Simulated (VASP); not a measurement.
# SiTe2 (R3m) in VASP: notebook, part 2 of 2

VASP 6.6.1. Earlier steps stand in the parts before.

**3. Relaxation of cell and atoms, PBE+D3(BJ)**

This run uses another cell than the first one, of 20.56 Å³/atom.

Input file INCAR:

```
SYSTEM = SiTe2
  PREC = Accurate
  ENCUT = 600
  EDIFF = 1E-6
  ISMEAR = -1
  SIGMA = 0.02
  LREAL = .False.
  LASPH = .True.
  NELM = 100
  ALGO = Normal
  ISIF = 3
  LWAVE = .False.
  LCHARG = .False.
  GGA = PE
  IVDW = 12
  IBRION = 2
  NSW = 80
  EDIFFG = -0.005
```

Input file KPOINTS:

```
Automatic mesh
0
Gamma
  8 8 8
  0 0 0
```

Input file POSCAR:

```
SiTe2
1.0
    1.6796004000      0.9697177431      6.3128496000
   -1.6796004000      0.9697177431      6.3128496000
    0.0000000000     -1.9394354861      6.3128496000
Si Te
1 2
Direct
    0.0000000000      0.0000000000      0.0000000000
    0.4199252268      0.4199252268      0.4199252268
    0.2467414399      0.2467414399      0.2467414399
```

Potentials or basis: VASP PAW PBE potentials, release 64 (Si, Te).

The run is started by

```sh
$ cat potpaw_PBE.64/Si/POTCAR potpaw_PBE.64/Te/POTCAR > POTCAR
$ mpirun -np 1 vasp_std > vasp.out
```

OUTCAR:

```text
SYSTEM = SiTe2
   PREC = Accurate
   ENCUT = 600
   EDIFF = 1E-6
   ISMEAR = -1
   LREAL = .False.
   LASPH = .True.
   NELM = 100
   ISIF = 3
   GGA = PE
   IVDW = 12
   IBRION = 2
   NSW = 80
   EDIFFG = -0.005
 IVDW          = 12

 ion  position               nearest neighbor table
   1  0.000  0.000  0.000-   3 2.54   3 2.54   3 2.54   2 2.54   2 2.54   2 2.54
   2  0.420  0.420  0.420-   1 2.54   1 2.54   1 2.54   3 3.28   3 3.60   3 3.60   3 3.60
   3  0.247  0.247  0.247-   1 2.54   1 2.54   1 2.54   2 3.28   2 3.60   2 3.60   2 3.60

  LATTYP: Found a trigonal (rhomboedric) cell.
 ALAT       =     6.6040502782
 COS(alpha) =     0.8706336895

  Lattice vectors:

 A1 = (   1.6796004000,   0.9697177431,   6.3128496000)
 A2 = (  -1.6796004000,   0.9697177431,   6.3128496000)
 A3 = (   0.0000000000,  -1.9394354861,   6.3128496000)

Analysis of symmetry for initial positions (statically):
=====================================================================
 Subroutine PRICEL returns:
 Original cell was already a primitive cell.

 Routine SETGRP: Setting up the symmetry group for a
 trigonal (rhombohedral) supercell.

 Subroutine GETGRP returns: Found  6 space group operations
 (whereof  6 operations were pure point group operations)
 out of a pool of 12 trial point group operations.

The static configuration has the point symmetry C_3v.

Analysis of symmetry for dynamics (positions and initial velocities):
=====================================================================
 Subroutine PRICEL returns:
 Original cell was already a primitive cell.

 Routine SETGRP: Setting up the symmetry group for a
 trigonal (rhombohedral) supercell.

 Subroutine GETGRP returns: Found  6 space group operations
 (whereof  6 operations were pure point group operations)
 out of a pool of 12 trial point group operations.

The dynamic configuration has the point symmetry C_3v.

 Subroutine INISYM returns: Found  6 space group operations
 (whereof  6 operations are pure point group operations),
 and found     1 'primitive' translations

----------------------------------------------------------------------------------------

                                     Primitive cell

  volume of cell :      61.6919

  direct lattice vectors                    reciprocal lattice vectors
     1.679600400  0.969717743  6.312849600     0.297689855  0.171871318  0.052802356
    -1.679600400  0.969717743  6.312849600    -0.297689855  0.171871318  0.052802356
     0.000000000 -1.939435486  6.312849600     0.000000000 -0.343742636  0.052802356

  length of vectors
     6.604050278  6.604050278  6.604050278     0.347774480  0.347774480  0.347774480

  position of ions in fractional coordinates (direct lattice)
     0.000000000  0.000000000  0.000000000
     0.419925227  0.419925227  0.419925227
     0.246741440  0.246741440  0.246741440

  ion indices of the primitive-cell ions
   primitive index   ion index
                 1           1
                 2           2
                 3           3

----------------------------------------------------------------------------------------

 KPOINTS: Automatic mesh

Automatic generation of k-mesh.
 Grid dimensions read from file:
 generate k-points for:    8    8    8

 Generating k-lattice:

  Cartesian coordinates                     Fractional coordinates (reciprocal lattice)
[... 39 lines left out ...]
  0.250000  0.125000  0.125000      6.000000
  0.375000  0.125000  0.125000      6.000000
 [... further k-points ...]
   k-points           NKPTS =     65   k-points in BZ     NKDIM =     65   number of bands    NBANDS=     12
   number of dos      NEDOS =    301   number of ions     NIONS =      3
   total plane-waves  NPLWV = 157464
   dimension x,y,z NGX =    54 NGY =   54 NGZ =   54
   dimension x,y,z NGXF=   108 NGYF=  108 NGZF=  108
   ions per type =               1   2
   NGX,Y,Z   is equivalent  to a cutoff of  13.59, 13.59, 13.59 a.u.
   NGXF,Y,Z  is equivalent  to a cutoff of  27.19, 27.19, 27.19 a.u.
 SYSTEM =  SiTe2
   PREC   = accura    normal or accurate (medium, high low for compatibility)
   ISTART =      0    job   : 0-new  1-cont  2-samecut
   ICHARG =      2    charge: 1-file 2-atom 10-const
   ISPIN  =      1    spin polarized calculation?
   LNONCOLLINEAR =      F non collinear calculations
   LSORBIT =      F    spin-orbit coupling
   LASPH  =      T    aspherical Exc in radial PAW
   ENCUT  =  600.0 eV  44.10 Ry    6.64 a.u.  13.19 13.19 13.19*2*pi/ulx,y,z
   NELM   =    100;   NELMIN=  2; NELMDL= -5     # of ELM steps
   EDIFF  = 0.1E-05   stopping-criterion for ELM
   LREAL  =      F    real-space projection
   EDIFFG = -.5E-02   stopping-criterion for IOM
   NSW    =     80    number of steps for IOM
   IBRION =      2    ionic relax: 0-MD 1-quasi-New 2-CG
   NFREE  =      1    steps in history (QN), initial steepest desc. (CG)
   ISIF   =      3    stress and relaxation
   ISYM   =      2    0-nonsym 1-usesym 2-fastsym
   POTIM  = 0.5000    time-step for ionic-motion
   TEBEG  =    0.0;   TEEND  =   0.0 temperature during run
   PSTRESS=    0.0 pullay stress
   NELECT =      16.0000    total number of electrons
   NUPDOWN=      -1.0000    fix difference up-down
   EMIN   =  10.00;   EMAX   =-10.00  energy-range for DOS
   EFERMI =   0.00;   METHOD = LEGACY
   ISMEAR =    -1;   SIGMA  =   0.02  broadening in eV -4-tet -1-fermi 0-gaus
   EFERMI_NEDOS =   21; number of points for ismear=-14 and -15
   IALGO  =     38    algorithm
   IMIX   =      4    mixing-type and parameters
     AMIX     =   0.40;   BMIX     =  1.00
     AMIX_MAG =   1.60;   BMIX_MAG =  1.00
  volume/ion in A,a.u.               =      20.56       138.77
  Fermi-wavevector in a.u.,A,eV,Ry     =   1.044012  1.972897 14.829820  1.089961
  Thomas-Fermi vector in A             =   2.178746
   LORBIT       =      0    0 simple, 1 ext, 2 COOP (PROOUT), +10 PAW based schemes
   GGA     = PE    functional components
   LHFCALC =     F    Hartree Fock is set to
   AEXX    =    0.0000 exact exchange contribution
   IVDW    =    12    specifies the selected vdW correction
   LEPSILON=     F    determine dielectric tensor
   LRPA    =     F    only Hartree local field effects (RPA)
 conjugate gradient relaxation of ions
 non-spin polarized calculation
  energy-cutoff  :      600.00
  volume of cell :       61.69
 maximum number of plane-waves:      2102
 NGX is ok and might be reduce to    54
   NGX = 27   NGY = 27   NGZ = 27

--------------------------------------- Ionic step        1  -------------------------------------------

 number of electron      16.0000000 magnetization

 Free energy of the ion-electron system (eV)
  ---------------------------------------------------
  ext. energy  EPLUGINS =         0.00000000
  ---------------------------------------------------
  free energy    TOTEN  =        -9.30988210 eV

  energy without entropy =       -9.30516179  energy(sigma->0) =       -9.30752195

 E-fermi :  10.5570     XC(G=0): -10.8032

 val. band max:       10.5470156593   @ k =  -0.2500  -0.3750   0.1250
 cond. band min:      10.5742352187   @ k =   0.3750   0.0000  -0.0000
 fundamental gap:      0.0272195595
 Fermi energy:        10.5570371185

 k-point     1 :       0.0000    0.0000    0.0000
  band No.  band energies     occupation
      1      -5.5935      2.00000
      2      -2.9180      2.00000
      3       1.4310      2.00000
      4       9.0437      2.00000
      5      10.1331      2.00000
      6      10.1331      2.00000
      7      12.1452      0.00000
      8      12.1452      0.00000
      9      12.6689      0.00000
     10      13.6947      0.00000
     11      13.6947      0.00000
     12      14.2874      0.00000
[... 461 lines left out ...]
  FREE ENERGIE OF THE ION-ELECTRON SYSTEM (eV)
  ---------------------------------------------------
  free  energy   TOTEN  =       -12.1140437671 eV

  energy  without entropy=      -12.1107027588  energy(sigma->0) =      -12.11237326

[... ionic steps 4 to 49 ...]

--------------------------------------- Ionic step       50  -------------------------------------------

 number of electron      16.0000001 magnetization

------------------------ aborting loop because EDIFF is reached ----------------------------------------
[... 77 lines left out ...]
--------------------------------------- Ionic step       52  -------------------------------------------

 number of electron      16.0000001 magnetization

 Free energy of the ion-electron system (eV)
  ---------------------------------------------------
  ext. energy  EPLUGINS =         0.00000000
  ---------------------------------------------------
  free energy    TOTEN  =       -10.78746411 eV

  energy without entropy =      -10.78598544  energy(sigma->0) =      -10.78672477

 E-fermi :   7.6280     XC(G=0):  -9.9449

 val. band max:        7.6201595210   @ k =  -0.2500  -0.2500   0.1250
 cond. band min:       7.6340947743   @ k =   0.2500   0.2500   0.1250
 fundamental gap:      0.0139352533
 Fermi energy:         7.6280074400

 k-point     1 :       0.0000    0.0000    0.0000
  band No.  band energies     occupation
      1      -6.3928      2.00000
      2      -4.9717      2.00000
      3      -0.6787      2.00000
      4       5.1451      2.00000
      5       7.6860      0.10435
      6       8.3761      0.00000
      7       8.3761      0.00000
      8       9.2987      0.00000
      9       9.2987      0.00000
     10      11.2961      0.00000
     11      11.2961      0.00000
     12      12.4683      0.00000
[... 379 lines left out ...]
  FREE ENERGIE OF THE ION-ELECTRON SYSTEM (eV)
  ---------------------------------------------------
  free  energy   TOTEN  =       -12.1517430358 eV

  energy  without entropy=      -12.1502643668  energy(sigma->0) =      -12.15100370

 reached required accuracy - stopping structural energy minimisation
```

OSZICAR:

```text
N       E                     dE             d eps       ncg     rms          rms(c)
DAV:   1     0.679079563106E+02    0.67908E+02   -0.68832E+03  1560   0.123E+03
DAV:   2    -0.532626726226E+01   -0.73234E+02   -0.69091E+02  2032   0.171E+02
[... 366 lines left out ...]
DAV:   2    -0.107876348615E+02   -0.14829E-06   -0.31756E-06  1904   0.120E-02
  51 F= -.12151736E+02 E0= -.12150988E+02  d E =-.439618E-05
       N       E                     dE             d eps       ncg     rms          rms(c)
DAV:   1    -0.107874628759E+02    0.17184E-03   -0.71857E-04  1560   0.161E-01    0.108E-02
DAV:   2    -0.107874645765E+02   -0.17006E-05   -0.28999E-05  2000   0.361E-02    0.418E-03
DAV:   3    -0.107874641092E+02    0.46729E-06   -0.66059E-07  1016   0.631E-03
  52 F= -.12151743E+02 E0= -.12151004E+02  d E =-.117454E-04
```

Wall time 40 min (1 thread of Intel Xeon 6975P-C (Granite Rapids), shared host); peak memory 0.48 GiB.

What came out:

- Free energy: -12.1517 eV
- Relaxed volume: 25.21 Å³/atom
- Relaxed cell: a = 7.498 Å, b = 7.498 Å, c = 7.498 Å, α = 26.81°, β = 26.81°, γ = 26.81°
- Space group after relaxing (to 0.1 Å): R3m (No. 160)
- Energy gained by relaxing: 388.8 meV/atom
- Ionic steps: 52
- Pressure after relaxing: 0.0 GPa
- Band gap on the k mesh: zero (bands 8 and 9 overlap by 3.11 eV)
- Dispersion energy per atom: -0.455 eV

Forces on the atoms (eV/Å):
```
Si   0.000  0.000 -0.001
Te   0.000  0.000  0.002
Te   0.000  0.000 -0.002
```

Step by step:
```csv
step,energy change (eV),largest force (eV/Å),pressure (GPa),volume (Å³)
1,0.0000,3.0819,25.34,61.69
3,-1.1287,0.1863,-1.32,77.31
5,-1.1351,0.0330,-0.11,75.94
7,-1.1470,0.1435,-0.26,75.72
9,-1.1471,0.1249,-0.27,75.68
11,-1.1483,0.0798,0.27,75.17
13,-1.1531,0.0205,0.40,75.93
15,-1.1540,0.0239,-0.07,76.62
17,-1.1552,0.0153,-0.08,76.81
19,-1.1603,0.0915,0.03,77.63
21,-1.1608,0.1058,0.01,77.49
23,-1.1609,0.0888,-0.01,77.54
25,-1.1612,0.0776,-0.05,77.51
27,-1.1621,0.0316,-0.18,77.35
29,-1.1622,0.0066,-0.26,77.23
31,-1.1629,0.0286,0.02,76.66
33,-1.1629,0.0552,0.20,76.31
35,-1.1649,0.0972,0.25,75.82
37,-1.1659,0.0524,0.28,75.49
39,-1.1662,0.0094,0.03,75.64
41,-1.1663,0.0047,0.00,75.69
43,-1.1663,0.0078,-0.02,75.72
45,-1.1663,0.0114,0.04,75.62
47,-1.1663,0.0096,0.01,75.67
49,-1.1663,0.0102,0.01,75.65
51,-1.1663,0.0083,0.02,75.64
52,-1.1664,0.0024,0.00,75.63
```

Final structure:
```
CELL_PARAMETERS angstrom
1.73847 1.00371 7.22407
-1.73847 1.00371 7.22407
0.00000 -2.00742 7.22407
ATOMIC_POSITIONS crystal
Si 0.00000 0.00000 0.00000
Te 0.42302 0.42302 0.42302
Te 0.24364 0.24364 0.24364
```

Caveat: the volume moved by over 15 % at a fixed basis, so the end points are rough; spin-orbit coupling is left out, which moves the levels of the heavy elements.

The gap in the log of VASP goes by the Fermi energy; the results here count the filled bands.